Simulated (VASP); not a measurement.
Calculation: PBE GGA with D3 dispersion (zero damping), VASP's PBE PAW potentials (set 64) (plane waves; VASP).

VASP input:

INCAR:
```
ALGO = Normal
EDIFF = 1E-7
ENCUT = 520
GGA = PE
ICHARG = 11
ISMEAR = 0
IVDW = 11
LASPH = T
LCHARG = F
LORBIT = 11
LREAL = F
LWAVE = F
NELM = 100
PREC = Accurate
SIGMA = 0.05
SYSTEM = Ca
```

**KPOINTS**
```
k-points along high-symmetry lines
15
Line-mode
Reciprocal
  0.000000   0.000000   0.000000 ! GAMMA
  0.500000   0.000000   0.500000 ! X

  0.500000   0.000000   0.500000 ! X
  0.625000   0.250000   0.625000 ! U

  0.375000   0.375000   0.750000 ! K
  0.000000   0.000000   0.000000 ! GAMMA

  0.000000   0.000000   0.000000 ! GAMMA
  0.500000   0.500000   0.500000 ! L

  0.500000   0.500000   0.500000 ! L
  0.500000   0.250000   0.750000 ! W

  0.500000   0.250000   0.750000 ! W
  0.500000   0.000000   0.500000 ! X
```

POSCAR:
```
Ca
1
    0.0000000000     2.7459128202     2.7459128202
    2.7459128202     0.0000000000     2.7459128202
    2.7459128202     2.7459128202     0.0000000000
Ca
1
Direct
  0.0000000000   0.0000000000   0.0000000000
```

POTCAR, in this order: Ca_sv (PBE.64 set). Program: vasp_std. Read from the step before: CHGCAR.

The run wrote:

File OSZICAR:
```
       N       E                     dE             d eps       ncg     rms          rms(c)
DAV:   1     0.631409949873E+02    0.63141E+02   -0.50938E+03  1620   0.998E+02
DAV:   2    -0.777211233628E+00   -0.63918E+02   -0.63603E+02  1675   0.227E+02
DAV:   3    -0.202281191659E+01   -0.12456E+01   -0.12322E+01  2527   0.343E+01
DAV:   4    -0.208087370701E+01   -0.58062E-01   -0.57954E-01  2466   0.520E+00
DAV:   5    -0.208155375919E+01   -0.68005E-03   -0.67969E-03  2600   0.385E-01
DAV:   6    -0.208155795887E+01   -0.41997E-05   -0.41991E-05  2252   0.271E-02
DAV:   7    -0.208155800563E+01   -0.46758E-07   -0.46676E-07  2684   0.270E-03
   1 F= -.22342281E+01 E0= -.22330637E+01  d E =-.232870E-02
```

**OUTCAR**
```
 val. band max:        2.0298910019   @ k =   0.5000   0.3393   0.6607

 cond. band min:       2.0535303825   @ k =   0.3750   0.3750   0.7500



 k-point     1 :       0.0000    0.0000    0.0000
  band No.  band energies     occupation
      1     -39.9323      2.00000
      2     -20.8474      2.00000
      3     -20.8474      2.00000
      4     -20.8474      2.00000
      5      -2.0225      2.00000
      6       4.4019      0.00000
      7       4.4019      0.00000
      8       4.4019      0.00000
      9       5.4946      0.00000

 k-point     2 :       0.0357    0.0000    0.0357
  band No.  band energies     occupation
      1     -39.9321      2.00000
      2     -20.8492      2.00000
      3     -20.8481      2.00000
      4     -20.8481      2.00000
      5      -1.9928      2.00000
      6       4.3697      0.00000
      7       4.4136      0.00000
      8       4.4136      0.00000
      9       5.4647      0.00000

 k-point     3 :       0.0714    0.0000    0.0714
  band No.  band energies     occupation
      1     -39.9314      2.00000
      2     -20.8547      2.00000
      3     -20.8501      2.00000
      4     -20.8501      2.00000
      5      -1.9041      2.00000
      6       4.2773      0.00000
      7       4.4489      0.00000
      8       4.4489      0.00000
      9       5.3759      0.00000

 k-point     4 :       0.1071    0.0000    0.1071
  band No.  band energies     occupation
      1     -39.9302      2.00000
      2     -20.8634      2.00000
      3     -20.8533      2.00000
      4     -20.8533      2.00000
      5      -1.7578      2.00000
      6       4.1357      0.00000
      7       4.5083      0.00000
      8       4.5083      0.00000
      9       5.2302      0.00000

 k-point     5 :       0.1429    0.0000    0.1429
  band No.  band energies     occupation
      1     -39.9286      2.00000
      2     -20.8749      2.00000
      3     -20.8576      2.00000
      4     -20.8576      2.00000
...
```

The density is held fixed in this step, so its total energy and stress have no physical meaning.

The compound is Ca in the fcc structure. It was relaxed first. It is a metal: the "val. band max" and "cond. band min" in OUTCAR are only the levels just below and above the Fermi level among the k-points on this path, not the edges of a band gap.
